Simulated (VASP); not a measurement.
These are r2SCAN meta-GGA, VASP's PBE PAW potentials (set 64) (plane waves; VASP) values and carry that method's errors.

VASP input:

**INCAR**
```
SYSTEM = NbN
PREC = Accurate
ENCUT = 520
EDIFF = 1E-7
NELM = 100
ALGO = Normal
LREAL = .FALSE.
LASPH = .TRUE.
ISMEAR = -5
METAGGA = R2SCAN
LMIXTAU = .TRUE.
LMAXMIX = 4
LWAVE = .FALSE.
LCHARG = .FALSE.
LORBIT = 11
NEDOS = 601
ISIF = 2
```

File KPOINTS:
```
Automatic mesh
0
Gamma
16 16 16
0 0 0
```

**KPOINTS_OPT**
```
k-points along high-symmetry lines
10
Line-mode
Reciprocal
  0.000000   0.000000   0.000000 ! GAMMA
  0.500000   0.000000   0.500000 ! X

  0.500000   0.000000   0.500000 ! X
  0.625000   0.250000   0.625000 ! U

  0.375000   0.375000   0.750000 ! K
  0.000000   0.000000   0.000000 ! GAMMA

  0.000000   0.000000   0.000000 ! GAMMA
  0.500000   0.500000   0.500000 ! L

  0.500000   0.500000   0.500000 ! L
  0.500000   0.250000   0.750000 ! W

  0.500000   0.250000   0.750000 ! W
  0.500000   0.000000   0.500000 ! X
```

File POSCAR:
```
NbN
1
   -0.0000000000     2.2053040396     2.2053040396
    2.2053040396     0.0000000000     2.2053040396
    2.2053040396     2.2053040396    -0.0000000000
Nb N
1 1
Direct
  0.0000000000   0.0000000000   0.0000000000
  0.5000000000   0.5000000000   0.5000000000
```

POTCAR, in this order: Nb_sv N (PBE.64 set). Program: vasp_std.

The resulting files:

OSZICAR:
```
       N       E                     dE             d eps       ncg     rms          rms(c)
DAV:   1     0.153438602546E+03    0.15344E+03   -0.10636E+04  3778   0.149E+03
DAV:   2    -0.364386153464E+02   -0.18988E+03   -0.18404E+03  4490   0.518E+02
DAV:   3    -0.465386086417E+02   -0.10100E+02   -0.98846E+01  5366   0.102E+02
DAV:   4    -0.471647984009E+02   -0.62619E+00   -0.62317E+00  5795   0.246E+01
DAV:   5    -0.471880540507E+02   -0.23256E-01   -0.23201E-01  5604   0.365E+00    0.139E+01
DAV:   6    -0.354678863949E+02    0.11720E+02   -0.12448E+01  6281   0.459E+01    0.315E+00
DAV:   7    -0.363060244422E+02   -0.83814E+00   -0.59348E-01  4570   0.976E+00    0.211E+00
DAV:   8    -0.360768967888E+02    0.22913E+00   -0.39751E-01  4727   0.706E+00    0.984E-01
DAV:   9    -0.362607474795E+02   -0.18385E+00   -0.12123E-01  4040   0.382E+00    0.807E-01
DAV:  10    -0.362558181107E+02    0.49294E-02   -0.17364E-02  5099   0.119E+00    0.490E-01
DAV:  11    -0.362554599696E+02    0.35814E-03   -0.11274E-02  5045   0.949E-01    0.966E-02
DAV:  12    -0.362553868142E+02    0.73155E-04   -0.37330E-03  5558   0.626E-01    0.545E-02
DAV:  13    -0.362554508994E+02   -0.64085E-04   -0.45053E-04  5339   0.189E-01    0.548E-02
DAV:  14    -0.362556030850E+02   -0.15219E-03   -0.17515E-04  4690   0.138E-01    0.141E-02
DAV:  15    -0.362554956647E+02    0.10742E-03   -0.12122E-04  4806   0.123E-01    0.701E-03
DAV:  16    -0.362555070906E+02   -0.11426E-04   -0.17938E-05  6547   0.362E-02    0.574E-03
DAV:  17    -0.362555068685E+02    0.22211E-06   -0.29888E-07  3990   0.477E-03    0.540E-03
DAV:  18    -0.362555057732E+02    0.10953E-05   -0.44170E-07  4197   0.808E-03    0.115E-03
DAV:  19    -0.362555050224E+02    0.75079E-06   -0.38794E-07  4420   0.576E-03    0.288E-03
DAV:  20    -0.362555053315E+02   -0.30907E-06   -0.22646E-08  1965   0.201E-03    0.282E-03
DAV:  21    -0.362555053845E+02   -0.53035E-07   -0.75924E-09  1985   0.133E-03
   1 F= -.36255505E+02 E0= -.36255505E+02  d E =0.000000E+00
       N       E                     dE             ncg
```

**OUTCAR**
```
------------------------ aborting loop because EDIFF is reached ----------------------------------------
  FORCE on cell =-STRESS in cart. coord.  units (eV):
  Direction    XX          YY          ZZ          XY          YZ          ZX
  --------------------------------------------------------------------------------------
  Total        0.0070622      0.0070622      0.0070622      0.0000000      0.0000000      0.0000000
  in kB        0.5274932      0.5274932      0.5274932      0.0000000      0.0000000      0.0000000
  external PRESSURE =       0.5274932 kB  Pullay stress =       0.0000000 kB
  volume of cell :       21.45
      direct lattice vectors                 reciprocal lattice vectors
     0.000000000  2.205304040  2.205304040    -0.226726107  0.226726107  0.226726107
     2.205304040  0.000000000  2.205304040     0.226726107 -0.226726107  0.226726107
     2.205304040  2.205304040  0.000000000     0.226726107  0.226726107 -0.226726107
 POSITION                                       TOTAL-FORCE (eV/Angst)
 -----------------------------------------------------------------------------------
      0.00000      0.00000      0.00000        -0.000000     -0.000000      0.000000
      2.20530      2.20530      2.20530         0.000000      0.000000     -0.000000
 -----------------------------------------------------------------------------------
    total drift:                                0.000000     -0.000000     -0.000000
  FREE ENERGIE OF THE ION-ELECTRON SYSTEM (eV)
  ---------------------------------------------------
  free  energy   TOTEN  =       -36.2555053845 eV

  energy  without entropy=      -36.2555053845  energy(sigma->0) =      -36.25550538

 total charge

# of ion       s       p       d       tot
------------------------------------------
    1        2.145   6.050   2.414  10.610
    2        1.250   2.535   0.000   3.785
--------------------------------------------------
tot          3.395   8.585   2.414  14.395
```
(Selected blocks of OUTCAR.)

For a metal the tetrahedron method with Blöchl corrections gives inexact stress and forces.

The compound is NbN in the rock salt structure, the cubic δ form, which competes with hexagonal ones. It was relaxed first. VASP warned that the highest band is occupied, so more bands are needed.
